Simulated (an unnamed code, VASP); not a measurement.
# PtSe2: VASP beside the unnamed code

One calculation is typed for both programs; each brings its own data sets. How far apart do they land? The cell is taken from a series of runs on this material, whose earlier steps may have relaxed, scaled, displaced or heated it; both programs get it as it stands.

Method: plane waves, with VASP 6.6.1 beside it; PBE, in the unnamed code.

**1. Set-up**

The cell holds 3 atoms: 1 Pt and 2 Se. Cell: a = 3.745 Å, b = 3.745 Å, c = 30.460 Å, α = 90.0°, β = 90.0°, γ = 120.0°. Vacuum lies along c.

**2. The unnamed code: zone-centre phonons, PBE**

The unnamed code runs on its PAW soft_1 files.

Second derivatives magnify differences that forces hide, and they need a tight electronic threshold.

The input, input.yaml:

```yaml
crystal:
  lattice:
    - [3.7447218442, 0.0, 0.0]
    - [-1.8723609221, 3.2430242472, 0.0]
    - [0.0, 0.0, 30.46]
  atoms:
    - { symbol: Pt, position: [0.3333333333, 0.6666666667, 0.3282994091] }
    - { symbol: Se, position: [0.6666666667, 0.3333333333, 0.3744921888] }
    - { symbol: Se, position: [0.6666666667, 0.3333333333, 0.2821066294] }
  periodic: [true, true, false]
kpoints:
  mp_grid: { grid: [15, 15, 1] }
hamiltonian:
  xc: pbe
  pseudopotentials: { kind: paw, paw: { folder: soft_1 } }
scf:
  occupations: { method: methfessel_paxton, width: 0.2 }
output:
  eigenvalues: true
phonons:
  method: dfpt
```

Started as:

```bash
$ dft run input.yaml --threads 4 --pin off --max-ram 16384MiB --backend cpu --events-out ev --progress --plain --runs-dir out
```

Numbers of over 12 decimals in the logs are rounded to 6 here.

What it wrote:

```text
Warning: crystal.symmetry: narrowed to the stabiliser of the run's FFT grids — unitary ops 12 → 6. A phonons.method: dfpt run fills in the rows of the dynamical matrix that it does not solve by its symmetry operations, which is exact only for operations that map its FFT grids onto themselves: filled in by any other, the frequencies could depend on the order in which like atoms are typed, or, by more than the grids' own error, on where the crystal sits among the grids' points. Excluded: 6 operations. The run can therefore solve more perturbations, solve them on more k-points, or both, and cost more. [rest of the remark cut]
Engine: dft, aarch64-unknown-linux-gnu
Pseudopotentials: kind: paw
Pseudopotential: Pt, paw, valence charge 18, recommended cutoff 420 eV (normal), soft_1/Pt.paw
Pseudopotential: Se, paw, valence charge 16, recommended cutoff 420 eV (normal), soft_1/Se.paw
Functional definition: PBE
  parameter kappa = 0.804
  parameter beta = 0.066725
  exchange = pbe_x(kappa = kappa, mu = beta*pi^2/3)
  correlation = pbe_c(beta = beta)
Crystal: 3 atoms, lattice volume = 369.913 Å³
Basis set: ecut = 420 eV, 7277 PW (Γ), exchange–correlation on 54×54×432 points (8 copies of the dense FFT grid, shifted against one another)
Bands: 30, of which v1, the nominal top of the filled ones, is band 25 counted from 1 (24 counted from 0)
Symmetry: 12 space group operations
k-points: 64 of 225 (irreducible under 2 space group operations, time reversal used)
Non-local potential: Pt, projectors of the file, l = 0: 3, l = 1: 2, l = 2: 2, l = 3: 1
Non-local potential: Se, projectors of the file, l = 0: 2, l = 1: 2, l = 2: 3, l = 3: 1
PAW form: soft (Blöchl's): semilocal exchange-correlation on the pseudo side does not see the compensation charge
PAW one-centre angular grid: Pt, 590 points (default); XC on 64 Gauss nodes
PAW one-centre angular grid: Se, 590 points (default); XC on 64 Gauss nodes
Initial density: superposition of atomic densities (neutral atoms: chi_scale 0, normalization atom)
Initial wavefunctions: pseudopotential atomic-orbital guess
Functional: x = pbe(κ = 0.804, μ = 0.219515), c = pbe(β = 0.066725)
SCF iter   1: F=—  HF=-23463.167201 eV  |F-HF|=—  |Δ(HF+E_count)|=         —  Δρ=2.66e-2  dr2=2.79e0  ethr=3.10e-3  ⟨swp⟩=11.3  Hψ=10908  notcnv=0
preconditioner: auto → LDOS  [metal: Δε(μ)=0.043 eV  Ē_g=8.720 eV  σ=0.200 eV  W_gap=0.18  n_scr=36 (ndim 8)  ℏωp=9.1 eV  f_vac=0.785  D(μ)=2.57/eV (n_scr^D=10)  β→1.0]
SCF iter   2: F=—  HF=-23462.740717 eV  |F-HF|=—  |Δ(HF+E_count)|=   4.26e-1  S|Δr|=    0.00e0  Δρ=7.77e-3  dr2=2.07e-1  ethr=3.10e-3  ⟨swp⟩=3.0  Hψ=4966  notcnv=0
SCF iter   3: F=—  HF=-23462.689520 eV  |F-HF|=—  |Δ(HF+E_count)|=   5.12e-2  S|Δr|=    0.00e0  Δρ=3.34e-3  dr2=5.28e-2  ethr=4.14e-4  ⟨swp⟩=3.0  Hψ=4466  notcnv=0
SCF iter   4: F=—  HF=-23462.677055 eV  |F-HF|=—  |Δ(HF+E_count)|=   1.25e-2  S|Δr|=    0.00e0  Δρ=1.41e-3  dr2=9.78e-3  ethr=1.06e-4  ⟨swp⟩=4.0  Hψ=4712  notcnv=0
SCF iter   5: F=—  HF=-23462.675221 eV  |F-HF|=—  |Δ(HF+E_count)|=   1.83e-3  S|Δr|=    0.00e0  Δρ=2.20e-4  dr2=2.48e-4  ethr=1.96e-5  ⟨swp⟩=2.7  Hψ=3233  notcnv=0
SCF iter   6: F=—  HF=-23462.675228 eV  |F-HF|=—  |Δ(HF+E_count)|=   7.06e-6  S|Δr|=    0.00e0  Δρ=4.25e-5  dr2=1.09e-5  ethr=4.96e-7  ⟨swp⟩=2.9  Hψ=3934  notcnv=0
SCF iter   7: F=—  HF=-23462.675226 eV  |F-HF|=—  |Δ(HF+E_count)|=   2.46e-6  S|Δr|=    0.00e0  Δρ=7.72e-6  dr2=4.30e-7  ethr=2.19e-8  ⟨swp⟩=3.4  Hψ=3614  notcnv=0
SCF iter   8: F=—  HF=-23462.675327 eV  |F-HF|=—  |Δ(HF+E_count)|=   1.02e-4  S|Δr|=    0.00e0  Δρ=2.37e-6  dr2=7.09e-8  ethr=8.61e-10  ⟨swp⟩=3.1  Hψ=3980  notcnv=0
SCF iter   9: F=—  HF=-23462.675327 eV  |F-HF|=—  |Δ(HF+E_count)|=   1.08e-7  S|Δr|=    0.00e0  Δρ=8.03e-7  dr2=9.06e-9  ethr=1.42e-10  ⟨swp⟩=3.1  Hψ=4011  notcnv=0
SCF iter  10: F=—  HF=-23462.675327 eV  |F-HF|=—  |Δ(HF+E_count)|=   1.36e-8  S|Δr|=    0.00e0  Δρ=1.74e-7  dr2=2.44e-10  ethr=1.81e-11  ⟨swp⟩=3.1  Hψ=2919  notcnv=0
SCF iter  11: F=-23462.675327 eV  HF=-23462.675327 eV  |F-HF|=2.62e-10  |Δ(HF+E_count)|=   1.34e-9  S|Δr|=    0.00e0  Δρ=3.51e-8  dr2=9.75e-12  ethr=1.00e-12  ⟨swp⟩=13.5  Hψ=15846  notcnv=0
SCF 1 converged in 11 iterations: F = -23462.675327 eV  dr2 = 9.75e-12
  greatest PAW one-centre occupation: 1.000 electrons in one spin orbital (limit 2), on the Pt atom at site 0 (counted from 0), in its partial waves of l = 0
DFPT response loops at Γ: preconditioner auto → none (partly filled bands, converged f_vac=0.787); β = 0.50; Broyden in place of MSR1
SCF converged after 11 iterations
Stability not checked: this state was not tested for a lower state beside it, because cold or Methfessel-Paxton smearing, or corrected tetrahedra, fill the levels in a way that the test cannot read (fill_not_monotonic; see scf.lower_state_search)
Free energy (F): -23462.675327 eV
Harris-Foulkes:  -23462.675327 eV  (|F-HF|=2.62e-10)
Internal energy: -23462.669026 eV  (E = F + TS)
E sigma→0 (E₀):  -23462.673752 eV
Entropy (-TS):   -0.006301 eV (-2.100 meV/atom)
Fermi energy:    -4.614293 eV
--- Per-component energies (eV) ---
  E_band       = -1839.273261
  E_kinetic    = 814.403404
  E_local      = -123012.973698  (includes V_loc(G=0)·N_el)
  E_nonlocal   = -502.740500
  E_hartree    = 61003.603205
  E_xc         = -400.077549
  E_vxc        = -448.826919  (∫ρ·V_xc dr)
  E_paw        = -13745.320701  (= ΣΔE_a)
  E_vpaw       = -696.341662  (= ΣTr[D̂ρ^β])
  E_aug_tail   = 0.000348  (compensation charges beyond the density's cutoff)
  E_ewald      = 52380.436466
  E_smearing   = -0.006301  (= −TS)
  E_closure    = 0.000000  (closes the sum)
  Σ components = -23462.675327   (vs F -23462.675327, Δ=0.00e0)
--- Band table (eV; the first three rows and the last of 64) ---
  k-point 0: bands = [... 21 lower, -6.9469, -5.6959, -4.1860, -4.1860, -3.9580, -3.9580, -2.4653, -0.4637, ... 1 higher]
  k-point 1: bands = [... 21 lower, -7.0010, -5.6538, -4.3523, -4.2004, -4.1411, -4.0593, -2.1508, -0.4073, ... 1 higher]
  k-point 2: bands = [... 21 lower, -7.1602, -5.6085, -4.6631, -4.6457, -4.3353, -4.0195, -1.5259 (-1.5259°), -0.2473, ... 1 higher]
  k-point 63: bands = [... 21 lower, -8.0087, -6.9260, -6.9118, -5.6114, -4.2163, -3.4011, -0.3429, 1.3101, ... 1 higher]
  ° read free of the cell's end (the report's vacuum.weakly_bound_levels)
--- Phonons (Γ-DFPT): 6 representative perturbations + reference, on 64 of 225 k-points (Σ response iterations 32) ---
  ASR residual: 6.022e-5 → 0.000e0 eV/Å²; symmetrization residual: 5.246e-5 eV/Å²
  The last average, over the group as it would stand without the narrowing to the FFT grids, took up to 1.276e-5 eV/Å² of the zone centre's force constants
  ASR residual per site (eV/Å²): 6.02e-5 2.41e-5 4.47e-6
  Γ frequencies (cm⁻¹): 0.00 0.00 0.00 88.87 88.87 98.53 98.53 113.22 186.61
  non-analytic LO–TO correction: not included (Born effective charges unavailable; polar crystals: no LO–TO splitting at Γ)
```

Elapsed: 3.4 min, on 4 threads of Arm Neoverse V1, shared host; peak memory 2.4 GiB.

[end of part 1 of 2]

[Lines on the potential files, build, host, timing and source positions are cut from VASP's logs without a mark.]

[Logs are printed without paths, hosts, clocks, repeated set-up lines and the standing remarks that a program may print on its own settings, such as how far it seeks lower states.]

[Hosts, paths, dates, database ids (printed as entryN), source tags and the programs' standing remarks are cut or masked in the printed files.]

[VASP runs that did not converge can be left out without a line of their own.]
